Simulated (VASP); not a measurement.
# NaAg3 (Pmm2) in VASP: single point with r2SCAN

Aim: the single point of NaAg3 with r2SCAN.

Everything below comes from runs of VASP 6.6.1. Logs are shortened: lines on timing, memory, paths and dates and some standing lists are left out, and cuts for length are marked.

### 1 The cell of the first run

It takes space group Pmm2 (No. 25, orthorhombic). The conventional cell has a = 2.877 Å, b = 4.649 Å, c = 5.037 Å, α = 90.00°, β = 90.00°, γ = 90.00°. Within 3.8 Å of Na (site symmetry mm2) lie 10 Ag at 2.86 to 2.92 Å and 2 Na at 2.88 Å. Ag (site symmetry mm2) has 8 Ag at 2.81 to 2.99 Å and 4 Na at 2.86 Å within 3.7 Å. Within 3.7 Å of Ag (site symmetry mm2) lie 8 Ag at 2.84 to 2.88 Å and 4 Na at 2.90 Å. Within 3.7 Å of Ag (site symmetry mm2) lie 10 Ag at 2.81 to 2.99 Å and 2 Na at 2.92 Å.

### 2 Single point, r2SCAN

The input, POSCAR:

```
NaAg3
1.0
    4.6487600000      0.0000000000      0.0000000000
    0.0000000000      2.8773440000      0.0000000000
    0.0000000000      0.0000000000      5.0370420000
Na Ag
1 3
Direct
    0.0000000000      0.0000000000      0.0000000000
    0.5000000000      0.5000000000      0.1700000000
    0.0000000000      0.5000000000      0.5000000000
    0.5000000000      0.0000000000      0.6500000000
```

The input, INCAR.step1:

```
PREC     = Accurate       # precision mode
ENCUT    = 520            # plane-wave cutoff, eV
ISMEAR   = -1             # smearing method
SIGMA    = 0.0307         # smearing width, eV
LREAL    = False          # projectors in reciprocal space
LASPH    = True           # aspherical terms in the spheres
NELM     = 80             # most SCF steps
NBANDS   = 28             # bands
GGA      = PE             # functional
ALGO     = Normal         # electronic algorithm
EDIFF    = 1E-4           # SCF threshold, eV
LWAVE    = True           # write WAVECAR
LCHARG   = False          # write CHGCAR
```

The input, INCAR.step2:

```
PREC     = Accurate       # precision mode
ENCUT    = 520            # plane-wave cutoff, eV
EDIFF    = 1E-7           # SCF threshold, eV
ISMEAR   = -1             # smearing method
SIGMA    = 0.0307         # smearing width, eV
LREAL    = False          # projectors in reciprocal space
LASPH    = True           # aspherical terms in the spheres
NELM     = 80             # most SCF steps
ALGO     = Normal         # electronic algorithm
ISIF     = 2              # what is computed and relaxed
LWAVE    = False          # write WAVECAR
LCHARG   = True           # write CHGCAR
METAGGA  = R2SCAN         # meta-GGA
LMIXTAU  = True         
LELF     = True           # ELF
LVHAR    = True         
NBANDS   = 28             # bands
ISTART   = 1
```

The input, KPOINTS:

```
Automatic mesh
0
Gamma
  7 12 7
```

Potentials or basis: VASP PAW PBE potentials, release 64 (Na_pv, Ag).

On the command line:

```
cat potpaw_PBE.64/Na_pv/POTCAR potpaw_PBE.64/Ag/POTCAR > POTCAR
cp INCAR.step1 INCAR
mpirun -np 1 vasp_std > vasp.out
cp INCAR.step2 INCAR
mpirun -np 1 vasp_std > vasp.out
```

OUTCAR:

```text
PREC = Accurate
   ENCUT = 520
   EDIFF = 1E-7
   ISMEAR = -1
   LREAL = False
   LASPH = True
   NELM = 80
   ISIF = 2
   METAGGA = R2SCAN
   ISTART = 1

 ion  position               nearest neighbor table
   1  0.000  0.000  0.000-   2 2.86   2 2.86   2 2.86   2 2.86   3 2.90   3 2.90   3 2.90   3 2.90
                             4 2.92   4 2.92
   2  0.500  0.500  0.170-   4 2.81   4 2.81   3 2.86   3 2.86   1 2.86   1 2.86   1 2.86   1 2.86
                             4 2.99   4 2.99
   3  0.000  0.500  0.500-   4 2.84   4 2.84   4 2.84   4 2.84   2 2.86   2 2.86   1 2.90   1 2.90
                             1 2.90   1 2.90
   4  0.500  0.000  0.650-   2 2.81   2 2.81   3 2.84   3 2.84   3 2.84   3 2.84   1 2.92   1 2.92
                             2 2.99   2 2.99

  LATTYP: Found a simple orthorhombic cell.
 ALAT       =     2.8773440000
 B/A-ratio  =     1.6156427594
 C/A-ratio  =     1.7505873472

  Lattice vectors:

 A1 = (   0.0000000000,  -2.8773440000,   0.0000000000)
 A2 = (   4.6487600000,   0.0000000000,   0.0000000000)
 A3 = (   0.0000000000,   0.0000000000,   5.0370420000)

Analysis of symmetry for initial positions (statically):
=====================================================================
 Subroutine PRICEL returns:
 Original cell was already a primitive cell.

 Routine SETGRP: Setting up the symmetry group for a
 simple orthorhombic supercell.

 Subroutine GETGRP returns: Found  4 space group operations
 (whereof  4 operations were pure point group operations)
 out of a pool of  8 trial point group operations.

The static configuration has the point symmetry C_2v.

Analysis of symmetry for dynamics (positions and initial velocities):
=====================================================================
 Subroutine PRICEL returns:
 Original cell was already a primitive cell.

 Routine SETGRP: Setting up the symmetry group for a
 simple orthorhombic supercell.

 Subroutine GETGRP returns: Found  4 space group operations
 (whereof  4 operations were pure point group operations)
 out of a pool of  8 trial point group operations.

The dynamic configuration has the point symmetry C_2v.

 Subroutine INISYM returns: Found  4 space group operations
 (whereof  4 operations are pure point group operations),
 and found     1 'primitive' translations

----------------------------------------------------------------------------------------

                                     Primitive cell

  volume of cell :      67.3759

  direct lattice vectors                    reciprocal lattice vectors
     4.648760000  0.000000000  0.000000000     0.215111126  0.000000000  0.000000000
     0.000000000  2.877344000  0.000000000     0.000000000  0.347542734  0.000000000
     0.000000000  0.000000000  5.037042000     0.000000000  0.000000000  0.198529216

  length of vectors
     4.648760000  2.877344000  5.037042000     0.215111126  0.347542734  0.198529216

  position of ions in fractional coordinates (direct lattice)
     0.000000000  0.000000000  0.000000000
     0.500000000  0.500000000  0.170000000
     0.000000000  0.500000000  0.500000000
     0.500000000  0.000000000  0.650000000

  ion indices of the primitive-cell ions
   primitive index   ion index
                 1           1
                 2           2
                 3           3
                 4           4

----------------------------------------------------------------------------------------

 KPOINTS: Automatic mesh

Automatic generation of k-mesh.
 Grid dimensions read from file:
 generate k-points for:    7   12    7

 Generating k-lattice:

  Cartesian coordinates                     Fractional coordinates (reciprocal lattice)
     0.030730161  0.000000000  0.000000000     0.142857143  0.000000000  0.000000000
     0.000000000  0.028961894  0.000000000     0.000000000  0.083333333  0.000000000
     0.000000000  0.000000000  0.028361317     0.000000000  0.000000000  0.142857143

  Length of vectors
     0.030730161  0.028961894  0.028361317

  Shift w.r.t. Gamma in fractional coordinates (k-lattice)
     0.000000000  0.000000000  0.000000000

 Subroutine IBZKPT returns following result:
 ===========================================

 Found    112 irreducible k-points:

 Following reciprocal coordinates:
            Coordinates               Weight
  0.000000  0.000000  0.000000      1.000000
  0.142857  0.000000  0.000000      2.000000
  0.285714  0.000000  0.000000      2.000000
  0.428571  0.000000  0.000000      2.000000
  0.000000  0.083333  0.000000      2.000000
  0.142857  0.083333  0.000000      4.000000
[... 16 lines left out ...]
  0.285714  0.416667  0.000000      4.000000
  0.428571  0.416667  0.000000      4.000000
 [... further k-points ...]
   k-points           NKPTS =    112   k-points in BZ     NKDIM =    112   number of bands    NBANDS=     28
   number of dos      NEDOS =    301   number of ions     NIONS =      4
   total plane-waves  NPLWV =  34560
   dimension x,y,z NGX =    36 NGY =   24 NGZ =   40
   dimension x,y,z NGXF=    72 NGYF=   48 NGZF=   80
   ions per type =               1   3
   NGX,Y,Z   is equivalent  to a cutoff of  12.87, 13.87, 13.20 a.u.
   NGXF,Y,Z  is equivalent  to a cutoff of  25.75, 27.73, 26.40 a.u.
 SYSTEM =  unknown system
   PREC   = accura    normal or accurate (medium, high low for compatibility)
   ISTART =      1    job   : 0-new  1-cont  2-samecut
   ICHARG =      0    charge: 1-file 2-atom 10-const
   ISPIN  =      1    spin polarized calculation?
   LNONCOLLINEAR =      F non collinear calculations
   LSORBIT =      F    spin-orbit coupling
   LASPH  =      T    aspherical Exc in radial PAW
   ENCUT  =  520.0 eV  38.22 Ry    6.18 a.u.   8.64  5.35  9.37*2*pi/ulx,y,z
   NELM   =     80;   NELMIN=  2; NELMDL=  0     # of ELM steps
   EDIFF  = 0.1E-06   stopping-criterion for ELM
   LREAL  =      F    real-space projection
   EDIFFG = 0.1E-05   stopping-criterion for IOM
   NSW    =      0    number of steps for IOM
   IBRION =     -1    ionic relax: 0-MD 1-quasi-New 2-CG
   NFREE  =      0    steps in history (QN), initial steepest desc. (CG)
   ISIF   =      2    stress and relaxation
   ISYM   =      2    0-nonsym 1-usesym 2-fastsym
   POTIM  = 0.5000    time-step for ionic-motion
   TEBEG  =    0.0;   TEEND  =   0.0 temperature during run
   PSTRESS=    0.0 pullay stress
   NELECT =      40.0000    total number of electrons
   NUPDOWN=      -1.0000    fix difference up-down
   EMIN   =  10.00;   EMAX   =-10.00  energy-range for DOS
   EFERMI =   0.00;   METHOD = LEGACY
   ISMEAR =    -1;   SIGMA  =   0.03  broadening in eV -4-tet -1-fermi 0-gaus
   EFERMI_NEDOS =   21; number of points for ismear=-14 and -15
   IALGO  =     38    algorithm
   IMIX   =      4    mixing-type and parameters
     AMIX     =   0.40;   BMIX     =  1.00
     AMIX_MAG =   1.60;   BMIX_MAG =  1.00
  volume/ion in A,a.u.               =      16.84       113.67
  Fermi-wavevector in a.u.,A,eV,Ry     =   1.375920  2.600113 25.757967  1.893157
  Thomas-Fermi vector in A             =   2.501212
   LORBIT       =      0    0 simple, 1 ext, 2 COOP (PROOUT), +10 PAW based schemes
   METAGGA = R2SCAN    functional components
   LHFCALC =     F    Hartree Fock is set to
   AEXX    =    0.0000 exact exchange contribution
   IVDW    =     0    specifies the selected vdW correction
   LEPSILON=     F    determine dielectric tensor
   LRPA    =     F    only Hartree local field effects (RPA)
 non-spin polarized calculation
  energy-cutoff  :      520.00
  volume of cell :       67.38
 maximum number of plane-waves:      1841
 NGX is ok and might be reduce to    36
   NGX = 17   NGY = 11   NGZ = 19

 number of electron      39.9999998 magnetization

 Free energy of the ion-electron system (eV)
  ---------------------------------------------------
  ext. energy  EPLUGINS =         0.00000000
  ---------------------------------------------------
  free energy    TOTEN  =       -67.38540378 eV

  energy without entropy =      -67.38060456  energy(sigma->0) =      -67.38300417

 E-fermi :   7.3364     XC(G=0): -12.2019

 val. band max:        7.3354995060   @ k =   0.4286   0.4167   0.1429
 cond. band min:       7.3451605278   @ k =   0.4286   0.5000   0.0000
 fundamental gap:      0.0096610218
 Fermi energy:         7.3364015058

 k-point     1 :       0.0000    0.0000    0.0000
  band No.  band energies     occupation
      1     -18.0380      2.00000
      2     -18.0228      2.00000
      3     -17.9821      2.00000
      4      -0.3534      2.00000
      5       0.5344      2.00000
      6       0.9190      2.00000
[... 20 lines left out ...]
     27      17.4110      0.00000
     28      18.9806      0.00000

 k-point     2 :       0.1429    0.0000    0.0000
  band No.  band energies     occupation
      1     -18.0378      2.00000
      2     -18.0237      2.00000
      3     -17.9822      2.00000
      4      -0.2105      2.00000
      5       0.5828      2.00000
      6       0.8644      2.00000
[... 20 lines left out ...]
     27      18.6127      0.00000
     28      19.2040      0.00000

 k-point     3 :       0.2857    0.0000    0.0000
  band No.  band energies     occupation
      1     -18.0374      2.00000
      2     -18.0256      2.00000
      3     -17.9823      2.00000
      4       0.1489      2.00000
      5       0.6885      2.00000
      6       0.8098      2.00000
[... 20 lines left out ...]
     27      19.9923      0.00000
     28      20.1469      0.00000

 k-point     4 :       0.4286    0.0000    0.0000
  band No.  band energies     occupation
      1     -18.0371      2.00000
      2     -18.0271      2.00000
      3     -17.9824      2.00000
      4       0.4936      2.00000
      5       0.7363      2.00000
      6       0.8238      2.00000
[... 578 lines left out ...]
     27      16.0361      0.00000
     28      16.9070      0.00000

 k-point    23 :       0.2857    0.4167    0.0000
  band No.  band energies     occupation
      1     -18.1834      2.00000
      2     -18.0124      2.00000
      3     -17.9977      2.00000
      4       0.9058      2.00000
      5       0.9535      2.00000
      6       1.3918      2.00000
[... 20 lines left out ...]
     27      16.4314      0.00000
     28      16.6769      0.00000

 k-point    24 :       0.4286    0.4167    0.0000
  band No.  band energies     occupation
      1     -18.1829      2.00000
      2     -18.0124      2.00000
      3     -17.9979      2.00000
      4       0.8965      2.00000
      5       0.9219      2.00000
      6       1.3526      2.00000
[... 20 lines left out ...]
     27      16.6179      0.00000
     28      17.0768      0.00000

 [... further k-points ...]

------------------------ aborting loop because EDIFF is reached ----------------------------------------

  FORCE on cell =-STRESS in cart. coord.  units (eV):
  Direction    XX          YY          ZZ          XY          YZ          ZX
  --------------------------------------------------------------------------------------
  -------------------------------------------------------------------------------------
  Total        3.6260172      3.2172085      2.6979694      0.0000000      0.0000000      0.0000000
  in kB       86.2255471     76.5042043     64.1568624      0.0000000      0.0000000      0.0000000
  external PRESSURE =      75.6288712 kB  Pullay stress =       0.0000000 kB

 VOLUME and BASIS-vectors are now :
 -----------------------------------------------------------------------------
  energy-cutoff  :      520.00
  volume of cell :       67.38
      direct lattice vectors                 reciprocal lattice vectors
     4.648760000  0.000000000  0.000000000     0.215111126  0.000000000  0.000000000
     0.000000000  2.877344000  0.000000000     0.000000000  0.347542734  0.000000000
     0.000000000  0.000000000  5.037042000     0.000000000  0.000000000  0.198529216

 POSITION                                       TOTAL-FORCE (eV/Angst)
 -----------------------------------------------------------------------------------
      0.00000      0.00000      0.00000         0.000000      0.000000     -0.095255
      2.32438      1.43867      0.85630         0.000000      0.000000     -0.268580
      0.00000      1.43867      2.51852         0.000000      0.000000     -0.017176
      2.32438      0.00000      3.27408         0.000000      0.000000      0.381011
 -----------------------------------------------------------------------------------
    total drift:                                0.000000      0.000000      0.003221

  FREE ENERGIE OF THE ION-ELECTRON SYSTEM (eV)
  ---------------------------------------------------
  free  energy   TOTEN  =       -67.3854037825 eV

  energy  without entropy=      -67.3806045568  energy(sigma->0) =      -67.38300417
```

Wall time 7 min (1 thread of Intel Xeon Platinum 8488C (Sapphire Rapids), shared host); peak memory 0.3 GiB.

Results:

```
Free energy            : -67.3854 eV
Pressure               : 7.6 GPa
Largest force          : 0.381 eV/Å
Band gap on the k mesh : zero (bands 20 and 21 overlap by 5.03 eV)
```

Forces on the atoms (eV/Å):
```
Na   0.000  0.000 -0.095
Ag   0.000  0.000 -0.269
Ag   0.000  0.000 -0.017
Ag   0.000  0.000  0.381
```

Levels at points of the mesh, in eV from the Fermi level:
| k point | band 18 | band 19 | band 20 | band 21 | band 22 | band 23 |
| --- | --- | --- | --- | --- | --- | --- |
| (0.00, 0.00, 0.00) | -3.40 | -3.38 | -0.39 | 0.07 | 1.26 | 4.18 |
| (0.00, 0.50, 0.00) | -3.55 | -0.85 | -0.52 | 4.28 | 4.83 | 5.40 |

Caveat: the cell stands under pressure; the PAW data sets were made with another functional, which shifts forces and pressure a little.
